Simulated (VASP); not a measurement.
# K3Be (Fm-3m) in VASP: further runs, part 2 of 2

VASP 6.6.1.

### 4 Single point, r2SCAN

This run uses another cell than the first one, of 44.64 Å³/atom.

Contents of POSCAR:

```
K3Be
1.0
    0.0000000000      4.4693754577      4.4693754577
    4.4693754577      0.0000000000      4.4693754577
    4.4693754577      4.4693754577      0.0000000000
Be K
1 3
Direct
    0.0000000000      0.0000000000      0.0000000000
    0.5000000000      0.5000000000      0.5000000000
    0.2500000000      0.2500000000      0.2500000000
    0.7500000000      0.7500000000      0.7500000000
```

Contents of INCAR.step1:

```
SYSTEM = K3Be
ALGO     = Normal         ! electronic algorithm
EDIFF    = 1E-4           ! SCF threshold, eV
ENCUT    = 520            ! plane-wave cutoff, eV
GGA      = PE             ! functional
ISMEAR   = -1             ! smearing method
LASPH    = .TRUE.         ! aspherical terms in the spheres
LCHARG   = .FALSE.        ! write CHGCAR
LREAL    = .FALSE.        ! projectors in reciprocal space
LWAVE    = .TRUE.         ! write WAVECAR
NBANDS   = 22             ! bands
NELM     = 60             ! most SCF steps
PREC     = Accurate       ! precision mode
SIGMA    = 0.1            ! smearing width, eV
```

Contents of INCAR.step2:

```
SYSTEM = K3Be
ALGO     = Normal         ! electronic algorithm
EDIFF    = 1E-6           ! SCF threshold, eV
ENCUT    = 520            ! plane-wave cutoff, eV
ISIF     = 2              ! what is computed and relaxed
ISMEAR   = -1             ! smearing method
ISTART   = 1            
LASPH    = .TRUE.         ! aspherical terms in the spheres
LCHARG   = .FALSE.        ! write CHGCAR
LMIXTAU  = .TRUE.       
LREAL    = .FALSE.        ! projectors in reciprocal space
LWAVE    = .FALSE.        ! write WAVECAR
METAGGA  = R2SCAN         ! meta-GGA
NBANDS   = 22             ! bands
NELM     = 60             ! most SCF steps
PREC     = Accurate       ! precision mode
SIGMA    = 0.1            ! smearing width, eV
```

Contents of KPOINTS:

```
k-points
0
G
  5 5 5
  0 0 0
```

Potentials or basis: VASP PAW PBE potentials, release 64 (Be, K_sv).

Launch:

```console
cat potpaw_PBE.64/Be/POTCAR potpaw_PBE.64/K_sv/POTCAR > POTCAR
cp INCAR.step1 INCAR
mpirun -np 1 vasp_std > vasp.out
cp INCAR.step2 INCAR
mpirun -np 1 vasp_std > vasp.out
```

OUTCAR:

```text
SYSTEM = K3Be
   EDIFF = 1E-6
   ENCUT = 520
   ISIF = 2
   ISMEAR = -1
   ISTART = 1
   LASPH = .TRUE.
   LREAL = .FALSE.
   METAGGA = R2SCAN
   NELM = 60
   PREC = Accurate

 ion  position               nearest neighbor table
   1  0.000  0.000  0.000-
   2  0.500  0.500  0.500-
   3  0.250  0.250  0.250-
   4  0.750  0.750  0.750-

  LATTYP: Found a face centered cubic cell.
 ALAT       =     8.9387509154

  Lattice vectors:

 A1 = (   0.0000000000,   4.4693754577,   4.4693754577)
 A2 = (   4.4693754577,   0.0000000000,   4.4693754577)
 A3 = (   4.4693754577,   4.4693754577,   0.0000000000)

Analysis of symmetry for initial positions (statically):
=====================================================================
 Subroutine PRICEL returns:
 Original cell was already a primitive cell.

 Routine SETGRP: Setting up the symmetry group for a
 face centered cubic supercell.

 Subroutine GETGRP returns: Found 48 space group operations
 (whereof 48 operations were pure point group operations)
 out of a pool of 48 trial point group operations.

The static configuration has the point symmetry O_h .

Analysis of symmetry for dynamics (positions and initial velocities):
=====================================================================
 Subroutine PRICEL returns:
 Original cell was already a primitive cell.

 Routine SETGRP: Setting up the symmetry group for a
 face centered cubic supercell.

 Subroutine GETGRP returns: Found 48 space group operations
 (whereof 48 operations were pure point group operations)
 out of a pool of 48 trial point group operations.

The dynamic configuration has the point symmetry O_h .

 Subroutine INISYM returns: Found 48 space group operations
 (whereof 48 operations are pure point group operations),
 and found     1 'primitive' translations

----------------------------------------------------------------------------------------

                                     Primitive cell

  volume of cell :     178.5544

  direct lattice vectors                    reciprocal lattice vectors
     0.000000000  4.469375458  4.469375458    -0.111872454  0.111872454  0.111872454
     4.469375458  0.000000000  4.469375458     0.111872454 -0.111872454  0.111872454
     4.469375458  4.469375458  0.000000000     0.111872454  0.111872454 -0.111872454

  length of vectors
     6.320651388  6.320651388  6.320651388     0.193768774  0.193768774  0.193768774

  position of ions in fractional coordinates (direct lattice)
     0.000000000  0.000000000  0.000000000
     0.500000000  0.500000000  0.500000000
     0.250000000  0.250000000  0.250000000
     0.750000000  0.750000000  0.750000000

  ion indices of the primitive-cell ions
   primitive index   ion index
                 1           1
                 2           2
                 3           3
                 4           4

----------------------------------------------------------------------------------------

 KPOINTS: k-points

Automatic generation of k-mesh.
 Grid dimensions read from file:
 generate k-points for:    5    5    5

 Generating k-lattice:

  Cartesian coordinates                     Fractional coordinates (reciprocal lattice)
    -0.022374491  0.022374491  0.022374491     0.200000000  0.000000000  0.000000000
     0.022374491 -0.022374491  0.022374491     0.000000000  0.200000000  0.000000000
     0.022374491  0.022374491 -0.022374491     0.000000000  0.000000000  0.200000000

  Length of vectors
     0.038753755  0.038753755  0.038753755

  Shift w.r.t. Gamma in fractional coordinates (k-lattice)
     0.000000000  0.000000000  0.000000000

 Subroutine IBZKPT returns following result:
 ===========================================

 Found     10 irreducible k-points:

 Following reciprocal coordinates:
            Coordinates               Weight
  0.000000  0.000000  0.000000      1.000000
  0.200000  0.000000  0.000000      8.000000
  0.400000  0.000000  0.000000      8.000000
  0.200000  0.200000  0.000000      6.000000
  0.400000  0.200000  0.000000     24.000000
 -0.400000  0.200000  0.000000     24.000000
 -0.200000  0.200000  0.000000     12.000000
  0.400000  0.400000  0.000000      6.000000
 -0.400000  0.400000  0.000000     12.000000
 -0.400000  0.400000  0.200000     24.000000
   k-points           NKPTS =     10   k-points in BZ     NKDIM =     10   number of bands    NBANDS=     22
   number of dos      NEDOS =    301   number of ions     NIONS =      4
   total plane-waves  NPLWV = 110592
   dimension x,y,z NGX =    48 NGY =   48 NGZ =   48
   dimension x,y,z NGXF=    96 NGYF=   96 NGZF=   96
   ions per type =               1   3
   NGX,Y,Z   is equivalent  to a cutoff of  12.62, 12.62, 12.62 a.u.
   NGXF,Y,Z  is equivalent  to a cutoff of  25.25, 25.25, 25.25 a.u.
 SYSTEM =  K3Be
   PREC   = accura    normal or accurate (medium, high low for compatibility)
   ISTART =      1    job   : 0-new  1-cont  2-samecut
   ICHARG =      0    charge: 1-file 2-atom 10-const
   ISPIN  =      1    spin polarized calculation?
   LNONCOLLINEAR =      F non collinear calculations
   LSORBIT =      F    spin-orbit coupling
   LASPH  =      T    aspherical Exc in radial PAW
   ENCUT  =  520.0 eV  38.22 Ry    6.18 a.u.  11.75 11.75 11.75*2*pi/ulx,y,z
   NELM   =     60;   NELMIN=  2; NELMDL=  0     # of ELM steps
   EDIFF  = 0.1E-05   stopping-criterion for ELM
   LREAL  =      F    real-space projection
   EDIFFG = 0.1E-04   stopping-criterion for IOM
   NSW    =      0    number of steps for IOM
   IBRION =     -1    ionic relax: 0-MD 1-quasi-New 2-CG
   NFREE  =      0    steps in history (QN), initial steepest desc. (CG)
   ISIF   =      2    stress and relaxation
   ISYM   =      2    0-nonsym 1-usesym 2-fastsym
   POTIM  = 0.5000    time-step for ionic-motion
   TEBEG  =    0.0;   TEEND  =   0.0 temperature during run
   PSTRESS=    0.0 pullay stress
   NELECT =      29.0000    total number of electrons
   NUPDOWN=      -1.0000    fix difference up-down
   EMIN   =  10.00;   EMAX   =-10.00  energy-range for DOS
   EFERMI =   0.00;   METHOD = LEGACY
   ISMEAR =    -1;   SIGMA  =   0.10  broadening in eV -4-tet -1-fermi 0-gaus
   EFERMI_NEDOS =   21; number of points for ismear=-14 and -15
   IALGO  =     38    algorithm
   IMIX   =      4    mixing-type and parameters
     AMIX     =   0.40;   BMIX     =  1.00
     AMIX_MAG =   1.60;   BMIX_MAG =  1.00
  volume/ion in A,a.u.               =      44.64       301.24
  Fermi-wavevector in a.u.,A,eV,Ry     =   0.893204  1.687911 10.854910  0.797813
  Thomas-Fermi vector in A             =   2.015251
   LORBIT       =      0    0 simple, 1 ext, 2 COOP (PROOUT), +10 PAW based schemes
   METAGGA = R2SCAN    functional components
   LHFCALC =     F    Hartree Fock is set to
   AEXX    =    0.0000 exact exchange contribution
   IVDW    =     0    specifies the selected vdW correction
   LEPSILON=     F    determine dielectric tensor
   LRPA    =     F    only Hartree local field effects (RPA)
 non-spin polarized calculation
  energy-cutoff  :      520.00
  volume of cell :      178.55
 maximum number of plane-waves:      4909
   NGX = 23   NGY = 23   NGZ = 23

 number of electron      28.9999998 magnetization

 Free energy of the ion-electron system (eV)
  ---------------------------------------------------
  ext. energy  EPLUGINS =         0.00000000
  ---------------------------------------------------
  free energy    TOTEN  =       -19.84655809 eV

  energy without entropy =      -19.74558854  energy(sigma->0) =      -19.79607331

 E-fermi :   0.6714     XC(G=0):  -6.9336

 val. band max:        0.5767166696   @ k =  -0.4000   0.2000   0.0000
 cond. band min:       0.7679203950   @ k =  -0.4000   0.4000   0.2000
 fundamental gap:      0.1912037254
 Fermi energy:         0.6713581800

 k-point     1 :       0.0000    0.0000    0.0000
  band No.  band energies     occupation
      1     -33.2377      2.00000
      2     -32.6207      2.00000
      3     -32.6135      2.00000
      4     -15.9667      2.00000
      5     -15.9667      2.00000
      6     -15.9667      2.00000
[... 14 lines left out ...]
     21       3.4528      0.00000
     22       3.4528      0.00000
[... 202 lines left out ...]
  band No.  band energies     occupation
      1     -33.2370      2.00000
      2     -32.6181      2.00000
      3     -32.6168      2.00000
      4     -15.9773      2.00000
      5     -15.9717      2.00000
      6     -15.9665      2.00000
[... 14 lines left out ...]
     21       4.3912      0.00000
     22       4.5291      0.00000

------------------------ aborting loop because EDIFF is reached ----------------------------------------

  FORCE on cell =-STRESS in cart. coord.  units (eV):
  Direction    XX          YY          ZZ          XY          YZ          ZX
  --------------------------------------------------------------------------------------
  -------------------------------------------------------------------------------------
  Total        0.0188689      0.0188689      0.0188689      0.0000000     -0.0000000      0.0000000
  in kB        0.1693114      0.1693114      0.1693114      0.0000000     -0.0000000      0.0000000
  external PRESSURE =       0.1693114 kB  Pullay stress =       0.0000000 kB

 VOLUME and BASIS-vectors are now :
 -----------------------------------------------------------------------------
  energy-cutoff  :      520.00
  volume of cell :      178.55
      direct lattice vectors                 reciprocal lattice vectors
     0.000000000  4.469375458  4.469375458    -0.111872454  0.111872454  0.111872454
     4.469375458  0.000000000  4.469375458     0.111872454 -0.111872454  0.111872454
     4.469375458  4.469375458  0.000000000     0.111872454  0.111872454 -0.111872454

 POSITION                                       TOTAL-FORCE (eV/Angst)
 -----------------------------------------------------------------------------------
      0.00000      0.00000      0.00000         0.000000      0.000000      0.000000
      4.46938      4.46938      4.46938         0.000000      0.000000      0.000000
      2.23469      2.23469      2.23469         0.000000      0.000000     -0.000000
      6.70406      6.70406      6.70406        -0.000000     -0.000000      0.000000
 -----------------------------------------------------------------------------------
    total drift:                               -0.000000     -0.000000     -0.000000

  FREE ENERGIE OF THE ION-ELECTRON SYSTEM (eV)
  ---------------------------------------------------
  free  energy   TOTEN  =       -19.8465580872 eV

  energy  without entropy=      -19.7455885376  energy(sigma->0) =      -19.79607331
```

It took 7 min on 1 thread of Intel Xeon 8259CL, shared host; peak memory 0.37 GiB.

What came out:

```
Free energy            : -19.8466 eV
Pressure               : 0.0 GPa
Band gap on the k mesh : zero (an odd number of electrons rules out a gap without spin polarisation)
```

Caveat: the PAW data sets were made with another functional, which shifts forces and pressure a little.

### 5 Single point, r2SCAN

This run uses another cell than the first one, of 44.64 Å³/atom.

POSCAR is that of step 4.

Contents of INCAR.step1:

```
PREC     = Accurate       # precision mode
ENCUT    = 520            # plane-wave cutoff, eV
ISMEAR   = -1             # smearing method
SIGMA    = 0.1            # smearing width, eV
LREAL    = F              # projectors in reciprocal space
LASPH    = T              # aspherical terms in the spheres
NELM     = 60             # most SCF steps
NBANDS   = 22             # bands
GGA      = PE             # functional
ALGO     = Normal         # electronic algorithm
EDIFF    = 1E-4           # SCF threshold, eV
LWAVE    = T              # write WAVECAR
LCHARG   = F              # write CHGCAR
```

Contents of INCAR.step2:

```
PREC     = Accurate       # precision mode
ENCUT    = 520            # plane-wave cutoff, eV
EDIFF    = 1E-6           # SCF threshold, eV
ISMEAR   = -1             # smearing method
SIGMA    = 0.1            # smearing width, eV
LREAL    = F              # projectors in reciprocal space
LASPH    = T              # aspherical terms in the spheres
NELM     = 60             # most SCF steps
ALGO     = Normal         # electronic algorithm
ISIF     = 2              # what is computed and relaxed
LWAVE    = F              # write WAVECAR
LCHARG   = F              # write CHGCAR
METAGGA  = R2SCAN         # meta-GGA
LMIXTAU  = T            
NBANDS   = 22             # bands
ISTART   = 1
```

Contents of KPOINTS:

```
regular mesh
0
Gamma
  5 5 5
```

Launch:

```console
cat potpaw_PBE.64/Be/POTCAR potpaw_PBE.64/K_sv/POTCAR > POTCAR
cp INCAR.step1 INCAR
mpirun -np 1 vasp_std > vasp.out
cp INCAR.step2 INCAR
mpirun -np 1 vasp_std > vasp.out
```

Wall time 4.6 min (1 thread of Intel Xeon 8259CL, shared host); peak memory 0.37 GiB.

It converged, with:

```
Free energy            : -19.8466 eV
Pressure               : 0.0 GPa
Band gap on the k mesh : zero (an odd number of electrons rules out a gap without spin polarisation)
```

Levels at points of the mesh, in eV from the Fermi level:
| k point | band 10 | band 11 | band 12 | band 13 | band 14 | band 15 | band 16 | band 17 | band 18 | band 19 |
| --- | --- | --- | --- | --- | --- | --- | --- | --- | --- | --- |
| (0.00, 0.00, 0.00) | -15.98 | -15.98 | -15.98 | -3.74 | 0.64 | 0.64 | 0.64 | 1.43 | 2.26 | 2.26 |

Caveat: the PAW data sets were made with another functional, which shifts forces and pressure a little.

### 6 Overview

```tsv
task	cell	cutoff (eV)	gap on the mesh (eV)	pressure (GPa)
relaxation of cell and atoms	relaxed from a = 5.487 Å, angles 60.0°, 4 atoms	660	none	0.0
single point	a = 6.278 Å, angles 60.0°, 4 atoms	520	none	0.2
single point	a = 6.321 Å, angles 60.0°, 4 atoms	520	none	0.0
```

Alike in all rows: level r2SCAN; potentials or basis VASP PAW PBE potentials, release 64 (Be, K_sv); no spin polarisation; k mesh 5 × 5 × 5; smearing fermi-dirac 0.1 eV.

Caveats: the PAW data sets were made with another functional, which shifts forces and pressure a little; the volume moved by over 15 % at a fixed basis, so the end points are rough (at least some runs).

Absolute energies hang on the potentials; compare differences alone.

The gap in the log of VASP goes by the Fermi energy; the results here count the filled bands.